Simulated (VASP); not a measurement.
The cell holds one C (diamond) (111) slab, with vacuum along c, ions free to move until forces fall under 0.03 eV/Å, no reconstruction beyond this cell, dipole correction on. No magnetic moments were set, so a spin-polarised state was not tried.

Consider the following.

```
CELL_PARAMETERS angstrom
      2.51936     0.00000     0.00000
     -1.25968     2.18183     0.00000
      0.00000     0.00000    25.26805
ATOMIC_POSITIONS crystal
  C  0.00000 0.00000 0.34207
  C  0.33333 0.66667 0.33155
  C  0.66667 0.33333 0.42815
  C  0.00000 0.00000 0.40909
  C  0.33333 0.66667 0.51004
  C  0.66667 0.33333 0.48996
  C  0.00000 0.00000 0.59091
  C  0.33333 0.66667 0.57185
  C  0.66667 0.33333 0.66845
  C  0.00000 0.00000 0.65793
```

These are r2SCAN meta-GGA, VASP's PBE PAW potentials (set 64) (plane waves; VASP) values and carry that method's errors. Settings: 450 eV cut-off, 12×12×1 Γ-centred mesh, first-order Methfessel-Paxton smearing of 0.10 eV, potentials C.

Slab and bulk use different k-meshes, so the surface energy is good to a few per cent at best.

### Question
Predict its surface energy, work function, band gap (on the k-mesh).

### Answer

* **surface energy**: 6.15 J/m²
* **work function**: 4.92 eV
* **band gap (on the k-mesh)**: none (metal, semimetal or under 0.01 eV); a spin-polarised state of the half-filled dangling bonds, not tried here, could open one

The cell is a thin slab with vacuum, built from C (diamond): (111) face.
